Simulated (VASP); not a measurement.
# BaTiO3 with rev-vdW-DF2: from relaxation to properties, part 3 of 5

Wanted: the relaxed cell of BaTiO3 and its properties. The start is a cell from a database of measured crystal structures.

VASP 6.6.1; rev-vdW-DF2; plane waves and PAW (Ba_sv, Ti_sv, O).

So far, gap on the k-mesh (eV): step 2 (full relaxation (rev-vdW-DF2)) 2.30; step 4 (density, ELF and potential (rev-vdW-DF2)) 2.30. The relaxed cell has a = 5.696, c = 7.003 Å (conventional setting).

**5. Band structure (rev-vdW-DF2)**

The mesh alone shows little of the dispersion and can miss band extrema, so KPOINTS_OPT adds a path through the symmetry points after the self-consistent cycle.

Input file INCAR:

```
SYSTEM = BaTiO3
PREC = Accurate
ENCUT = 520
EDIFF = 1E-06
NELM = 100
ISMEAR = 0
SIGMA = 0.05
LREAL = .FALSE.
ALGO = Normal
GGA = MK
AGGAC = 0
LUSE_VDW = .TRUE.
PARAM1 = 0.1234
PARAM2 = 0.711357
ZAB_VDW = -1.8867
LASPH = .TRUE.
NBANDS = 35
LORBIT = 11
LWAVE = .FALSE.
LCHARG = .FALSE.
KPAR = 4
```

Input file POSCAR:

```
BaTiO3
1.0
    2.8479097729      1.6442414740      2.3343957981
   -2.8479097729      1.6442414740      2.3343957981
    0.0000000000     -3.2884829480      2.3343957981
Ba Ti O
1 1 3
Direct
    0.9978552474      0.9978552474      0.9978552474
    0.4851107147      0.4851107147      0.4851107147
    0.5094344501      0.5094344501      0.0173651377
    0.0173651377      0.5094344501      0.5094344501
    0.5094344501      0.0173651377      0.5094344501
```

Input file KPOINTS:

```
Automatic mesh
0
Gamma
6 6 6
0 0 0
```

Input file KPOINTS_OPT:

```
Line mode
16
Line-mode
Reciprocal
  0.00000000   0.00000000   0.00000000 GAMMA
  0.50000000   0.00000000   0.00000000 L

  0.50000000   0.00000000   0.00000000 L
  0.50000000   0.49740989  -0.49740989 B1

  0.50259011   0.50000000   0.49740989 B
  0.50000000   0.50000000   0.50000000 Z

  0.50000000   0.50000000   0.50000000 Z
  0.00000000   0.00000000   0.00000000 GAMMA

  0.00000000   0.00000000   0.00000000 GAMMA
  0.49870494   0.00000000  -0.49870494 X

  0.50129506   0.49870494   0.00000000 Q
  0.50000000   0.50000000   0.00000000 F

  0.50000000   0.50000000   0.00000000 F
  0.50129506   0.50129506   0.49740989 P1

  0.50129506   0.50129506   0.49740989 P1
  0.50000000   0.50000000   0.50000000 Z

  0.50000000   0.00000000   0.00000000 L
  0.50259011   0.49870494   0.49870494 P
```

The projector-augmented-wave data sets are Ba_sv, Ti_sv and O (PBE family, release 64).

Command:

```bash
$ mpirun -np 4 vasp_std
```

The log of the run:

```text
[... set-up lines as in an earlier step ...]
 entering main loop
       N       E                     dE             d eps       ncg     rms          rms(c)
DAV:   1     0.410451504480E+03    0.41045E+03   -0.20018E+04  2240   0.124E+03
DAV:   2     0.590675215329E+00   -0.40986E+03   -0.37988E+03  2402   0.354E+02
DAV:   3    -0.409325499604E+02   -0.41523E+02   -0.40834E+02  3141   0.112E+02
DAV:   4    -0.429378158771E+02   -0.20053E+01   -0.19950E+01  3202   0.201E+01
DAV:   5    -0.429860254669E+02   -0.48210E-01   -0.48186E-01  2957   0.269E+00    0.233E+01
DAV:   6    -0.329170621492E+02    0.10069E+02   -0.31695E+01  2968   0.541E+01    0.106E+01
DAV:   7    -0.324428719547E+02    0.47419E+00   -0.76028E+00  2576   0.206E+01    0.730E+00
DAV:   8    -0.322387513585E+02    0.20412E+00   -0.52804E-01  2775   0.595E+00    0.382E+00
DAV:   9    -0.323184452717E+02   -0.79694E-01   -0.54170E-01  3266   0.577E+00    0.267E+00
DAV:  10    -0.322503186596E+02    0.68127E-01   -0.11890E-01  2696   0.281E+00    0.134E+00
DAV:  11    -0.322296545287E+02    0.20664E-01   -0.88840E-02  2979   0.256E+00    0.345E-01
DAV:  12    -0.322287855770E+02    0.86895E-03   -0.37751E-03  2532   0.488E-01    0.188E-01
DAV:  13    -0.322285548997E+02    0.23068E-03   -0.57248E-04  2948   0.138E-01    0.115E-01
DAV:  14    -0.322283823692E+02    0.17253E-03   -0.37044E-04  3188   0.148E-01    0.324E-02
DAV:  15    -0.322283783647E+02    0.40046E-05   -0.33351E-05  2678   0.383E-02    0.345E-03
DAV:  16    -0.322283784297E+02   -0.64995E-07   -0.18185E-06  2331   0.102E-02
   1 F= -.32228378E+02 E0= -.32228378E+02  d E =-.929768E-19
 Start KPOINTS_OPT (optional k-point list driver)
k-point batch [1-32\144]
       N       E                     dE             ncg
DAV:   1     0.593772740326E+03   -0.27522E+05     2240
DAV:   2    -0.117720194304E+05   -0.12366E+05     2452
DAV:   3    -0.130452171446E+05   -0.12732E+04     3190
DAV:   4    -0.130996086597E+05   -0.54392E+02     3168
DAV:   5    -0.131007266327E+05   -0.11180E+01     2744
DAV:   6    -0.131007490735E+05   -0.22441E-01     2745
DAV:   7    -0.131007498276E+05   -0.75411E-03     2792
DAV:   8    -0.131007498574E+05   -0.29820E-04     2398
DAV:   9    -0.131007498588E+05   -0.13581E-05     2128
DAV:  10    -0.131007498589E+05   -0.84434E-07     1781
[...]
k-point batch [129-144\144]
       N       E                     dE             ncg
DAV:   1     0.247771609203E+05   -0.19779E+05     1120
DAV:   2     0.185308687803E+05   -0.62463E+04     1182
DAV:   3     0.178674973444E+05   -0.66337E+03     1674
DAV:   4     0.178394715753E+05   -0.28026E+02     1560
DAV:   5     0.178388986735E+05   -0.57290E+00     1386
DAV:   6     0.178388892221E+05   -0.94514E-02     1375
DAV:   7     0.178388889317E+05   -0.29038E-03     1354
DAV:   8     0.178388889206E+05   -0.11091E-04     1188
DAV:   9     0.178388889202E+05   -0.48395E-06      994
```

Elapsed: 80 s, on 4 MPI ranks of Intel Xeon Platinum 8488C (Sapphire Rapids), shared host; peak memory 1.7 GiB.

OUTCAR, selected parts (step 5):

```text
   k-points           NKPTS =     32   k-points in BZ     NKDIM =     32   number of bands    NBANDS=     35

   NELECT =      40.0000    total number of electrons

 E-fermi :   3.7591

 k-point     1 :       0.0000    0.0000    0.0000
  band No.  band energies     occupation
    ...
     16       2.1917      2.00000
     17       2.4274      2.00000
     18       2.9310      2.00000
     19       3.0576      2.00000
     20       3.0576      2.00000
     21       5.7598      0.00000
     22       5.7598      0.00000
     23       5.8949      0.00000
     24       7.7658      0.00000
     25       7.7658      0.00000
    ...

Total vdW correction in eV:      6.2402584

  Total       -0.0039369     -0.0039369      0.0186595      0.0000000      0.0000000      0.0000000
  in kB       -0.0961723     -0.0961723      0.4558204      0.0000000      0.0000000      0.0000000
  external PRESSURE =       0.0878253 kB  Pullay stress =       0.0000000 kB

 POSITION                                       TOTAL-FORCE (eV/Angst)
 -----------------------------------------------------------------------------------
      0.00000      0.00000      6.98817        -0.000000      0.000000      0.003316
      0.00000      0.00000      3.39732        -0.000000      0.000000     -0.010135
      0.00000      1.61816      2.41898        -0.000000     -0.004578      0.002273
     -1.40137     -0.80908      2.41898         0.003964      0.002289      0.002273
      1.40137     -0.80908      2.41898        -0.003964      0.002289      0.002273
 -----------------------------------------------------------------------------------
    total drift:                               -0.000000     -0.000000      0.000198

  FREE ENERGIE OF THE ION-ELECTRON SYSTEM (eV)
  ---------------------------------------------------
  free  energy   TOTEN  =       -32.2283784297 eV

  energy  without entropy=      -32.2283784297  energy(sigma->0) =      -32.22837843

Total vdW correction in eV:      6.2402426

[... 8 parts as in an earlier step ...]

[... 8 further parts left out ...]
```

This step gave:

- SCF cycles: 16
- bands: 35
- Fermi energy: 3.759 eV
- pressure: 0.008783 GPa
- least gap on mesh and path: 2.296 eV
- least direct gap on mesh and path: 2.680 eV
- valence top at k: 0.5021, 0.5, 0.4979
- least direct gap at k: 0.03325, 0, -0.03325

The electronic bands at the labelled points (eV, zero at the valence-band top; v1 is the highest filled band, c1 the lowest empty one):

```tsv
point	v4	v3	v2	v1	c1	c2	c3	c4
Γ	-1.04	-0.53	-0.41	-0.41	2.30	2.30	2.43	4.30
0.47 of the way	-1.36	-1.16	-0.63	-0.61	2.37	2.89	2.97	4.30
L	-1.68	-1.60	-0.95	-0.83	2.45	3.63	3.73	4.27
0.47 of the way	-2.03	-0.86	-0.65	-0.57	3.28	3.77	3.88	5.81
B1	-2.34	-0.02	-0.02	0.00	4.16	4.30	4.30	6.55
jump to B	-2.34	-0.02	-0.02	0.00	4.16	4.30	4.30	6.55
0.53 of the way	-2.34	-0.02	-0.02	0.00	4.16	4.30	4.30	6.55
Z	-2.34	-0.02	-0.02	0.00	4.16	4.30	4.30	6.55
0.47 of the way	-2.35	-0.73	-0.73	-0.49	3.47	3.49	3.49	6.15
Γ	-1.04	-0.53	-0.41	-0.41	2.30	2.30	2.43	4.30
0.53 of the way	-1.61	-1.03	-0.95	-0.48	2.95	3.16	3.37	4.78
X	-1.62	-0.90	-0.85	-0.09	3.71	3.71	4.04	4.86
jump to Q	-1.62	-0.90	-0.85	-0.09	3.71	3.71	4.04	4.86
0.53 of the way	-1.62	-0.90	-0.85	-0.09	3.71	3.71	4.04	4.86
F	-1.62	-0.90	-0.85	-0.09	3.71	3.71	4.04	4.86
0.47 of the way	-2.35	-0.56	-0.55	-0.06	3.85	3.95	4.14	6.00
P1	-2.34	-0.02	-0.02	0.00	4.16	4.30	4.30	6.55
0.47 of the way	-2.34	-0.02	-0.02	0.00	4.16	4.30	4.30	6.55
Z	-2.34	-0.02	-0.02	0.00	4.16	4.30	4.30	6.55
jump to L	-1.68	-1.60	-0.95	-0.83	2.45	3.63	3.73	4.27
0.47 of the way	-2.08	-0.97	-0.64	-0.57	3.39	3.79	3.85	5.77
P	-2.34	-0.02	-0.02	0.00	4.16	4.30	4.30	6.55
```

Of the projections kept (Ba, Ti, O), the largest for each band there; the rest of the weight can lie on other orbitals:

```tsv
point	v4	v3	v2	v1	c1	c2	c3	c4
Γ	O 1.00	O 0.80	O 0.86	O 0.86	Ti 0.88	Ti 0.88	Ti 0.82	Ti 0.92
L	O 0.81	O 0.83	O 0.84	O 0.89	Ti 0.91	Ti 0.81	Ti 0.81	Ti 0.92
B1	O 0.60	O 1.00	O 1.00	O 1.00	Ti 0.83	Ti 0.82	Ti 0.82	Ba 0.62
B	O 0.60	O 1.00	O 1.00	O 1.00	Ti 0.83	Ti 0.82	Ti 0.82	Ba 0.62
Z	O 0.59	O 1.00	O 1.00	O 1.00	Ti 0.83	Ti 0.82	Ti 0.82	Ba 0.62
Γ	O 1.00	O 0.80	O 0.86	O 0.86	Ti 0.88	Ti 0.88	Ti 0.82	Ti 0.92
```

The path finds the gap of the mesh within 0.02 eV, so the mesh comes close to both band edges.

**6. Total and projected DOS (rev-vdW-DF2)**

Here the states are counted by energy and projected on the atoms. The mesh is finer than in the run before.

INCAR: that of step 5 with these lines changed.

```diff
@@ -5,3 +5,3 @@
 NELM = 100
-ISMEAR = 0
+ISMEAR = -5
 SIGMA = 0.05
@@ -21 +21,2 @@
 KPAR = 4
+NEDOS = 2001
```

POSCAR is that of step 5.

Input file KPOINTS:

```
Automatic mesh
0
Gamma
8 8 8
0 0 0
```

Command:

```bash
$ mpirun -np 4 vasp_std
```

The log of the run:

```text
[... set-up lines as in an earlier step ...]
 entering main loop
       N       E                     dE             d eps       ncg     rms          rms(c)
DAV:   1     0.407650755189E+03    0.40765E+03   -0.19912E+04  4550   0.123E+03
DAV:   2    -0.106952229131E+01   -0.40872E+03   -0.37958E+03  4920   0.352E+02
DAV:   3    -0.411677200170E+02   -0.40098E+02   -0.39455E+02  6424   0.110E+02
DAV:   4    -0.429469528237E+02   -0.17792E+01   -0.17711E+01  6589   0.192E+01
DAV:   5    -0.429864403415E+02   -0.39488E-01   -0.39470E-01  5998   0.242E+00    0.233E+01
DAV:   6    -0.329211386521E+02    0.10065E+02   -0.31900E+01  5957   0.541E+01    0.106E+01
DAV:   7    -0.324428287790E+02    0.47831E+00   -0.75895E+00  5239   0.206E+01    0.730E+00
DAV:   8    -0.322381927642E+02    0.20464E+00   -0.52732E-01  5655   0.596E+00    0.380E+00
DAV:   9    -0.323201846872E+02   -0.81992E-01   -0.54812E-01  6720   0.578E+00    0.270E+00
DAV:  10    -0.322513217285E+02    0.68863E-01   -0.11810E-01  5376   0.280E+00    0.137E+00
DAV:  11    -0.322295480671E+02    0.21774E-01   -0.92485E-02  6204   0.261E+00    0.346E-01
DAV:  12    -0.322287028080E+02    0.84526E-03   -0.37564E-03  5149   0.484E-01    0.190E-01
DAV:  13    -0.322284654638E+02    0.23734E-03   -0.59515E-04  6086   0.140E-01    0.114E-01
DAV:  14    -0.322282992251E+02    0.16624E-03   -0.35105E-04  6384   0.143E-01    0.327E-02
DAV:  15    -0.322282942837E+02    0.49413E-05   -0.34518E-05  5531   0.398E-02    0.310E-03
DAV:  16    -0.322282944026E+02   -0.11885E-06   -0.18955E-06  4789   0.997E-03
   1 F= -.32228294E+02 E0= -.32228294E+02  d E =0.000000E+00
```

Elapsed: 58 s, on 4 MPI ranks; peak memory 1.8 GiB.

OUTCAR, selected parts (step 6):

```text
   k-points           NKPTS =     65   k-points in BZ     NKDIM =     65   number of bands    NBANDS=     35

   NELECT =      40.0000    total number of electrons

 E-fermi :   3.4640

 k-point     1 :       0.0000    0.0000    0.0000
  band No.  band energies     occupation
    ...
     16       2.1918      2.00000
     17       2.4275      2.00000
     18       2.9310      2.00000
     19       3.0577      2.00000
     20       3.0577      2.00000
     21       5.7597      0.00000
     22       5.7597      0.00000
     23       5.8948      0.00000
     24       7.7657      0.00000
     25       7.7657      0.00000
    ...

Total vdW correction in eV:      6.2402811

  Total       -0.0029606     -0.0029606      0.0196995      0.0000000     -0.0000000     -0.0000000
  in kB       -0.0723220     -0.0723220      0.4812258      0.0000000     -0.0000000     -0.0000000
  external PRESSURE =       0.1121939 kB  Pullay stress =       0.0000000 kB

 POSITION                                       TOTAL-FORCE (eV/Angst)
 -----------------------------------------------------------------------------------
      0.00000      0.00000      6.98817        -0.000000      0.000000      0.003426
      0.00000      0.00000      3.39732        -0.000000      0.000000     -0.008941
      0.00000      1.61816      2.41898        -0.000000     -0.004924      0.001838
     -1.40137     -0.80908      2.41898         0.004264      0.002462      0.001838
      1.40137     -0.80908      2.41898        -0.004264      0.002462      0.001838
 -----------------------------------------------------------------------------------
    total drift:                               -0.000000     -0.000000      0.000152

  FREE ENERGIE OF THE ION-ELECTRON SYSTEM (eV)
  ---------------------------------------------------
  free  energy   TOTEN  =       -32.2282944026 eV

  energy  without entropy=      -32.2282944026  energy(sigma->0) =      -32.22829440

Total vdW correction in eV:      6.2402575

[... 6 parts as in an earlier step ...]

[... 10 further parts left out ...]
```

Numbers from this step:

* irreducible k-points: 65
* Fermi energy: 3.464 eV
* pressure: 0.01122 GPa
* valence top at k: 0.5, 0.5, 0.5
* least direct gap at k: 0, 0, 0

The density of states has structure finer than the step of the table below, so its rows give means over 1 eV, whole bins alone (the curve runs from -12.0 to 7.11 eV). Peaks (eV: height): total -10.0: 14.6, -9.7: 10.7, -2.6: 8.67, -2.4: 10.1; O p -2.6: 4.52, -2.4: 4.87, -0.9: 5.44, -0.5: 5.12; Ti d -2.4: 1.22, 3.7: 5.57, 4.9: 1.59; Ba p -10.0: 12.6, -9.7: 9.51; Ba d -2.6: 0.256, -0.9: 0.125.

States under -12.0 eV and over 7.1 eV are left out. Density of states against energy, zero at the valence-band top; means over each step; 7 of 8 lines; values in states/eV/cell:

```tsv
energy (eV)	total	O p	Ti d	Ba p	Ba d	Ti p	Ti s
-11	0.0750	0.00235	4.3e-4	0.0605	3.4e-5	1.7e-5	1.5e-6
-10	5.92	0.0869	0.0158	5.12	0.00229	0.00276	8.9e-4
-9	3.2e-5	0	0	0	0	0	0
-8	0	0	0	0	0	0	0
-7	0	0	0	0	0	0	0
-6	0	0	0	0	0	0	0
-5	0	0	0	0	0	0	0
-4	1.93	0.969	0.300	0.00919	0.0186	0.0255	0.104
-3	5.05	2.58	0.724	0.0964	0.0892	0.149	0.0352
-2	4.70	2.50	0.444	0.181	0.102	0.0865	0.0230
-1	4.96	3.26	0.154	0.0960	0.0723	0.0339	0.00976
0	1.34	0.956	0.0114	0.0112	0.0149	0.00246	2.9e-4
1	0	0	0	0	0	0	0
2	0.140	0.0107	0.103	6.4e-5	0.00266	2.2e-4	5.2e-5
3	2.72	0.296	2.02	0.00266	0.0313	0.00358	0.00175
4	3.26	0.418	2.47	0.00659	0.0367	0.00455	0.00138
5	1.52	0.141	1.12	4.6e-4	0.0297	0.0249	0.0130
6	1.70	0.238	0.846	0.00239	0.239	0.0300	0.0148
```

The gap on this mesh is 2.30 eV. In the top eV of the valence band the largest shares in the PAW spheres are O p 68 %. The rest lies in smaller channels or between the spheres.

[end of part 3 of 5]

[Lines on the potential files, build, host, timing and source positions are cut from VASP's logs without a mark.]

[Logs are printed without paths, hosts, clocks, repeated set-up lines and the standing remarks that a program may print on its own settings, such as how far it seeks lower states.]

[Hosts, paths, dates, database ids (printed as entryN), source tags and the programs' standing remarks are cut or masked in the printed files.]

[A measured line is paired with the nearest computed mode of its activity, which favours agreement.]

[In band tables of VASP the shares of atoms and orbitals are scaled to a sum of 1 inside the atoms' spheres.]
